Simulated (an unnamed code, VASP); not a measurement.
# Cross-check of MoSe2 between VASP and the unnamed code, part 2 of 2

One calculation is typed for both programs; each brings its own data sets. How far apart do they land? Of the first pair: The structure shown is the start of the unnamed-code relaxation below; VASP solves that cell, so the two are compared at the walk's first step.

VASP 6.6.1 and the unnamed code.

So far. Step 3 (VASP: single point, PBEsol with D3(BJ), start cell …): The run ends at a pressure of -1.83 GPa, with forces up to 0.29 eV/Å.

### Step 4. Side by side

Known differences besides the potentials themselves: the unnamed code cuts the interaction across the vacuum, VASP repeats the sheet with a dipole correction (LDIPOL); the data sets hold 184 valence electrons in the unnamed code (on its PAW soft_1 files) and 104 in VASP; the unnamed code makes its cores anew for this functional, VASP keeps those of its PBE data sets; the unnamed code takes its cutoff from its data sets, VASP runs at 400 eV. Total energies have different zeros and are not compared.

Forces on 7 of the 12 atoms, those with the largest forces and the largest differences (eV/Å; atoms numbered as in POSCAR):

```
atom       unnamed x, y, z          VASP x, y, z
 Se5   0.000, 0.000, 0.338   0.000, 0.000, 0.290
 Se7   0.000, 0.000, 0.222   0.000, 0.000, 0.175
 Se8  0.000, 0.000, -0.219  0.000, 0.000, -0.172
 Se9   0.000, 0.000, 0.219   0.000, 0.000, 0.172
Se10  0.000, 0.000, -0.222  0.000, 0.000, -0.175
Se11   0.000, 0.000, 0.192   0.000, 0.000, 0.145
Se12  0.000, 0.000, -0.338  0.000, 0.000, -0.290
```

The forces differ by 22 meV/Å r.m.s., which is 23.1 % of the r.m.s. force of 0.096 eV/Å (both taken over all components). Where the cell holds vacuum, a pressure given here is an average over it and none of the material.

### Step 5. The unnamed code: relaxation, PBEsol with D3(BJ)

This run makes the geometry at which the two programs are then compared.

The structure compared here is the end of the unnamed-code relaxation.

This is the run of step 2 again, met here at its other cell.

### Step 6. VASP: single point, PBEsol with D3(BJ), relaxed cell, pair 2

The same cell, functional, mesh and smearing now go to VASP, with its own data sets.

Input file INCAR:

```
SYSTEM = MoSe2
PREC = Accurate
ENCUT = 400
EDIFF = 1E-06
NELM = 120
ISMEAR = 0
SIGMA = 0.02
LREAL = .FALSE.
ALGO = Normal
GGA = PS
IVDW = 12
NBANDS = 64
LASPH = .TRUE.
LORBIT = 11
LWAVE = .FALSE.
LCHARG = .FALSE.
ISIF = 2
LDIPOL = .TRUE.
IDIPOL = 3
DIPOL = 0.5 0.5 0.28
LVHAR = .TRUE.
GGA_COMPAT = .FALSE.
EFERMI = MIDGAP
NELMDL = -8
KPAR = 2
```

Input file POSCAR:

```
MoSe2
1.0
    3.2295317161      0.0000000000      0.0000000000
   -1.6147658580      2.7968565084      0.0000000000
    0.0000000000      0.0000000000     69.2399334400
Mo Se
4 8
Direct
    0.3333333333      0.6666666667      0.1457376730
    0.6666666667      0.3333333333      0.2350049240
    0.3333333333      0.6666666667      0.3242099406
    0.6666666667      0.3333333333      0.4134771916
    0.6666666667      0.3333333333      0.1216016024
    0.6666666667      0.3333333333      0.1698917020
    0.3333333333      0.6666666667      0.2108863469
    0.3333333333      0.6666666667      0.2591238839
    0.6666666667      0.3333333333      0.3000909806
    0.6666666667      0.3333333333      0.3483285176
    0.3333333333      0.6666666667      0.3893231626
    0.3333333333      0.6666666667      0.4376132622
```

Input file KPOINTS:

```
Automatic mesh
0
Gamma
9 9 1
0 0 0
```

PAW data sets: Mo_sv and Se (PBE family, release 64).

On the command line:

```
mpirun -np 2 vasp_std
```

Numbers of over 12 decimals in the logs are rounded to 6 here.

The program printed:

```text
[banner, memory and clock lines left out]
running    2 mpi-ranks, on    1 nodes
[...]
[... a notice as in an earlier step ...]

 LDA part: xc-table for (Slater+PW92), standard interpolation
 [... a notice as in an earlier step ...]

 POSCAR, INCAR and KPOINTS ok, starting setup
[...]
entering main loop
       N       E                     dE             d eps       ncg     rms          rms(c)
DAV:   1     0.791660726595E+03    0.79166E+03   -0.47709E+04  1960   0.108E+03
DAV:   2    -0.218721472185E+02   -0.81353E+03   -0.79761E+03  1992   0.287E+02
DAV:   3    -0.879268556811E+02   -0.66055E+02   -0.65051E+02  1768   0.746E+01
DAV:   4    -0.902968634364E+02   -0.23700E+01   -0.23488E+01  2000   0.133E+01
[...]
DAV:  27    -0.863133011778E+02   -0.28827E-05   -0.28216E-08   992   0.354E-04    0.195E-04
DAV:  28    -0.863133038342E+02   -0.26564E-05   -0.49156E-08  1040   0.330E-04    0.708E-05
DAV:  29    -0.863133043578E+02   -0.52358E-06    0.61127E-09   928   0.176E-04
   1 F= -.91325868E+02 E0= -.91325868E+02  d E =-.275406-169
```

From OUTCAR (step 6):

```text
 Edisp (eV)   -5.01256

  Total       0.08466     0.08466     0.23145     0.00000    -0.00000     0.00000
  in kB       0.21687     0.21687     0.59293     0.00000    -0.00000     0.00000
  external pressure =        0.34 kB  Pullay stress =        0.00 kB

 POSITION                                       TOTAL-FORCE (eV/Angst)
 -----------------------------------------------------------------------------------
     -0.00000      1.86457     10.09087        -0.000000      0.000000      0.000029
      1.61477      0.93229     16.27173         0.000000     -0.000000     -0.000015
     -0.00000      1.86457     22.44827        -0.000000      0.000000      0.000015
      1.61477      0.93229     28.62913         0.000000     -0.000000     -0.000029
      1.61477      0.93229      8.41969         0.000000     -0.000000     -0.052908
      1.61477      0.93229     11.76329        -0.000000      0.000000      0.052448
     -0.00000      1.86457     14.60176         0.000000      0.000000     -0.051678
     -0.00000      1.86457     17.94172        -0.000000     -0.000000      0.052373
      1.61477      0.93229     20.77828         0.000000     -0.000000     -0.052373
      1.61477      0.93229     24.11824        -0.000000     -0.000000      0.051678
     -0.00000      1.86457     26.95671         0.000000      0.000000     -0.052448
     -0.00000      1.86457     30.30031        -0.000000      0.000000      0.052908
 -----------------------------------------------------------------------------------
    total drift:                               -0.000000      0.000000      0.000061

  FREE ENERGIE OF THE ION-ELECTRON SYSTEM (eV)
  ---------------------------------------------------
  free  energy   TOTEN  =       -91.3258680121 eV

  energy  without entropy=      -91.3258680121  energy(sigma->0) =      -91.32586801

[... 1 part as in an earlier step ...]

[... 2 further parts left out ...]
[key lines of the parts left out:]
E-fermi :  -0.0850
```

The run ends at a pressure of 0.03 GPa, with forces up to 0.053 eV/Å.

### Step 7. Side by side

What differs besides the data sets and the points named for the pairs above, as far as they apply: the data sets hold 184 valence electrons in the unnamed code (on its PAW soft_1 files) and 104 in VASP. Total energies have different zeros and are not compared.

The two programs side by side:

```
              quantity  unnamed  VASP  difference
gap on the k mesh (eV)   0.789  0.784      +0.005
```

Forces on 7 of the 12 atoms, those with the largest forces and the largest differences (eV/Å; atoms numbered as in POSCAR):

| atom | unnamed code x, y, z | VASP x, y, z |
| --- | --- | --- |
| Se5 | 0.000, 0.000, 0.000 | 0.000, 0.000, -0.053 |
| Se6 | 0.000, 0.000, 0.001 | 0.000, 0.000, 0.052 |
| Se8 | 0.000, 0.000, 0.001 | 0.000, 0.000, 0.052 |
| Se9 | 0.000, 0.000, -0.001 | 0.000, 0.000, -0.052 |
| Se10 | 0.000, 0.000, 0.000 | 0.000, 0.000, 0.052 |
| Se11 | 0.000, 0.000, -0.001 | 0.000, 0.000, -0.052 |
| Se12 | 0.000, 0.000, 0.000 | 0.000, 0.000, 0.053 |

The forces differ by 24 meV/Å r.m.s., where the r.m.s. force is 0.000 eV/Å in the unnamed code and 0.025 eV/Å in VASP: the atoms lie near their places of rest in the unnamed code, so a percentage would say little (all taken over all components). A gap on the mesh is an upper bound, since the band edges may lie between its points. Where the cell holds vacuum, a pressure given here is an average over it and none of the material.

### Step 8. The unnamed code: relaxation, PBEsol with D3(BJ)

This run makes the geometry at which the two programs are then compared.

The structure compared here is the end of the unnamed-code relaxation.

Input file input.yaml:

```yaml
crystal:
  lattice:
    - [3.2295317161, 0.0, 0.0]
    - [-1.614765858, 2.7968565084, 0.0]
    - [0.0, 0.0, 69.23993344]
  atoms:
    - { symbol: Mo, position: [0.3333333333, 0.6666666667, 0.145737673] }
    - { symbol: Se, position: [0.6666666667, 0.3333333333, 0.1216016024] }
    - { symbol: Se, position: [0.6666666667, 0.3333333333, 0.169891702] }
    - { symbol: Mo, position: [0.6666666667, 0.3333333333, 0.235004924] }
    - { symbol: Se, position: [0.3333333333, 0.6666666667, 0.2108863469] }
    - { symbol: Se, position: [0.3333333333, 0.6666666667, 0.2591238839] }
    - { symbol: Mo, position: [0.3333333333, 0.6666666667, 0.3242099406] }
    - { symbol: Se, position: [0.6666666667, 0.3333333333, 0.3000909806] }
    - { symbol: Se, position: [0.6666666667, 0.3333333333, 0.3483285176] }
    - { symbol: Mo, position: [0.6666666667, 0.3333333333, 0.4134771916] }
    - { symbol: Se, position: [0.3333333333, 0.6666666667, 0.3893231626] }
    - { symbol: Se, position: [0.3333333333, 0.6666666667, 0.4376132622] }
  periodic: [true, true, false]
kpoints:
  mp_grid: { grid: [9, 9, 1] }
hamiltonian:
  xc: pbesol
  dispersion: d3bj
  pseudopotentials: { kind: paw, paw: { folder: soft_1 }, xc_functional: pbe }
scf:
  occupations: { method: fixed }
output:
  forces: true
  stress: true
  eigenvalues: true
relax:
  adjacent_minimum: "off"
  f_tol: 0.001
  max_steps: 60
  cell: { stress_2d_tol: 0.002 }
```

On the command line:

```
dft run input.yaml --threads 8 --pin off --max-ram 20480MiB --backend cpu --events-out ev --progress --plain --runs-dir out
```

The program printed:

```text
[...]
Crystal: 12 atoms, lattice volume = 625.412 Å³
Basis set: ecut = 420 eV, 12435 PW (Γ), exchange–correlation on 48×48×960 points (8 copies of the dense FFT grid, shifted against one another)
Bands: 111, of which v1, the nominal top of the filled ones, is band 92 counted from 1 (91 counted from 0)
Symmetry: 12 space group operations
[...]
k-points: 12 of 81
[...]
- { symbol: Se, position: [0.333333, 0.666667, 0.210911] }
    - { symbol: Se, position: [0.333333, 0.666667, 0.259145] }
    - { symbol: Mo, position: [0.333333, 0.666667, 0.324187] }
    - { symbol: Se, position: [0.666667, 0.333333, 0.300070] }
    - { symbol: Se, position: [0.666667, 0.333333, 0.348304] }
    - { symbol: Mo, position: [0.666667, 0.333333, 0.413420] }
    - { symbol: Se, position: [0.333333, 0.666667, 0.389266] }
    - { symbol: Se, position: [0.333333, 0.666667, 0.437555] }
[key lines of the parts left out:]
SCF converged after 11 iterations
Free energy (F): -62997.167095 eV
Fermi energy:    -4.842197 eV
P = ½ c Tr σ = 0.0001 N/m
```

Run time: 62 s. Hardware: 8 threads of Arm Neoverse V2, shared host; peak memory 3.1 GiB.

### Step 9. VASP: single point, PBEsol with D3(BJ), relaxed cell, pair 3

The same cell, functional and mesh now go to VASP, with its own data sets.

Changes to INCAR since step 6:

```diff
@@ -6,3 +6,3 @@
 ISMEAR = 0
-SIGMA = 0.02
+SIGMA = 0.01
 LREAL = .FALSE.
```

Input file POSCAR:

```
MoSe2
1.0
    3.2296286300      0.0000000000      0.0000000000
   -1.6148143150      2.7969404384      0.0000000000
    0.0000000000      0.0000000000     69.2399334400
Mo Se
4 8
Direct
    0.3333333333      0.6666666667      0.1457953251
    0.6666666667      0.3333333333      0.2350279090
    0.3333333333      0.6666666667      0.3241869556
    0.6666666667      0.3333333333      0.4134195395
    0.6666666667      0.3333333333      0.1216599276
    0.6666666667      0.3333333333      0.1699485677
    0.3333333333      0.6666666667      0.2109109719
    0.3333333333      0.6666666667      0.2591452104
    0.6666666667      0.3333333333      0.3000696542
    0.6666666667      0.3333333333      0.3483038927
    0.3333333333      0.6666666667      0.3892662969
    0.3333333333      0.6666666667      0.4375549370
```

KPOINTS is that of step 6.

On the command line:

```
mpirun -np 2 vasp_std
```

The program printed:

```text
[... set-up lines as in an earlier step ...]
 entering main loop
       N       E                     dE             d eps       ncg     rms          rms(c)
DAV:   1     0.760853521505E+03    0.76085E+03   -0.47948E+04  2024   0.108E+03
DAV:   2    -0.247223785618E+02   -0.78558E+03   -0.76584E+03  1976   0.284E+02
DAV:   3    -0.879390051307E+02   -0.63217E+02   -0.62165E+02  1768   0.727E+01
DAV:   4    -0.902928494820E+02   -0.23538E+01   -0.23317E+01  2040   0.130E+01
[...]
DAV:  27    -0.863117025921E+02   -0.30838E-05   -0.34368E-08   992   0.345E-04    0.232E-04
DAV:  28    -0.863117047911E+02   -0.21990E-05   -0.28824E-08  1008   0.294E-04    0.756E-05
DAV:  29    -0.863117057768E+02   -0.98575E-06   -0.30204E-09   944   0.230E-04
   1 F= -.91325846E+02 E0= -.91325846E+02  d E =0.000000E+00
```

From OUTCAR (step 9):

```text
 Edisp (eV)   -5.01414

  Total       0.08070     0.08070     0.26792     0.00000     0.00000     0.00000
  in kB       0.20673     0.20673     0.68632     0.00000     0.00000     0.00000
  external pressure =        0.37 kB  Pullay stress =        0.00 kB

 POSITION                                       TOTAL-FORCE (eV/Angst)
 -----------------------------------------------------------------------------------
     -0.00000      1.86463     10.09486         0.000000     -0.000000     -0.000615
      1.61481      0.93231     16.27332        -0.000000      0.000000     -0.000255
     -0.00000      1.86463     22.44668         0.000000     -0.000000      0.000255
      1.61481      0.93231     28.62514        -0.000000      0.000000      0.000615
      1.61481      0.93231      8.42373         0.000000     -0.000000     -0.053047
      1.61481      0.93231     11.76723        -0.000000      0.000000      0.051048
     -0.00000      1.86463     14.60346         0.000000      0.000000     -0.051192
     -0.00000      1.86463     17.94320         0.000000      0.000000      0.051365
      1.61481      0.93231     20.77680         0.000000     -0.000000     -0.051365
      1.61481      0.93231     24.11654        -0.000000      0.000000      0.051192
     -0.00000      1.86463     26.95277         0.000000      0.000000     -0.051048
     -0.00000      1.86463     30.29627        -0.000000      0.000000      0.053047
 -----------------------------------------------------------------------------------
    total drift:                               -0.000000     -0.000000      0.000048

  FREE ENERGIE OF THE ION-ELECTRON SYSTEM (eV)
  ---------------------------------------------------
  free  energy   TOTEN  =       -91.3258456133 eV

  energy  without entropy=      -91.3258456133  energy(sigma->0) =      -91.32584561

[... 1 part as in an earlier step ...]

[... 2 further parts left out ...]
[key lines of the parts left out:]
E-fermi :  -0.0840
```

The run ends at a pressure of 0.04 GPa, with forces up to 0.053 eV/Å.

### Step 10. Differences

What differs besides the data sets and the points named for the pairs above, as far as they apply: fixed occupations in the unnamed code, narrow Gaussian smearing in VASP; the data sets hold 184 valence electrons in the unnamed code (on its PAW soft_1 files) and 104 in VASP; the cutoff is 420 eV in the unnamed code and 400 eV in VASP. Total energies have different zeros and are not compared.

Compared:

| quantity | unnamed code | VASP | difference |
| --- | --- | --- | --- |
| gap on the k mesh (eV) | 0.786 | 0.781 | +0.005 |

Forces on 7 of the 12 atoms, those with the largest forces and the largest differences (eV/Å; atoms numbered as in POSCAR):

```
atom      unnamed x, y, z          VASP x, y, z
 Se5  0.000, 0.000, 0.000  0.000, 0.000, -0.053
 Se7  0.000, 0.000, 0.000  0.000, 0.000, -0.051
 Se8  0.000, 0.000, 0.000   0.000, 0.000, 0.051
 Se9  0.000, 0.000, 0.000  0.000, 0.000, -0.051
Se10  0.000, 0.000, 0.000   0.000, 0.000, 0.051
Se11  0.000, 0.000, 0.000  0.000, 0.000, -0.051
Se12  0.000, 0.000, 0.000   0.000, 0.000, 0.053
```

The forces differ by 24 meV/Å r.m.s., where the r.m.s. force is 0.000 eV/Å in the unnamed code and 0.024 eV/Å in VASP: the atoms lie near their places of rest in the unnamed code, so a percentage would say little (all taken over all components). A gap on the mesh is an upper bound, since the band edges may lie between its points. Where the cell holds vacuum, a pressure given here is an average over it and none of the material.

### Step 11. Results

| Item | Value |
| --- | --- |
| r.m.s. force difference (single point, PBEsol with D3(BJ), start cell, pair 1) | 22 meV/Å |
| r.m.s. force difference (single point, PBEsol with D3(BJ), relaxed cell, pair 2) | 24 meV/Å |
| r.m.s. force difference (single point, PBEsol with D3(BJ), relaxed cell, pair 3) | 24 meV/Å |

The r.m.s. force difference is 24 meV/Å (single point, PBEsol with D3(BJ), relaxed cell, pair 2), beyond the 12 meV/Å picked in this series as the mark of a large difference. The data sets hold unlike numbers of valence electrons (184 in the unnamed code and 104 in VASP), so part of the differences may come from the potentials. What causes the difference of the single point, PBEsol with D3(BJ), start cell, pair 1 pair stays open here. What causes the difference of the single point, PBEsol with D3(BJ), relaxed cell, pair 2 pair stays open here. What causes the difference of the single point, PBEsol with D3(BJ), relaxed cell, pair 3 pair stays open here. Such differences can come from data sets, numerical settings and the points named under the comparisons, not from the functional's error against experiment.

[Lines on the potential files, build, host, timing and source positions are cut from VASP's logs without a mark.]

[Logs are printed without paths, hosts, clocks, repeated set-up lines and the standing remarks that a program may print on its own settings, such as how far it seeks lower states.]

[Hosts, paths, dates, database ids (printed as entryN), source tags and the programs' standing remarks are cut or masked in the printed files.]

[VASP runs that did not converge can be left out without a line of their own.]
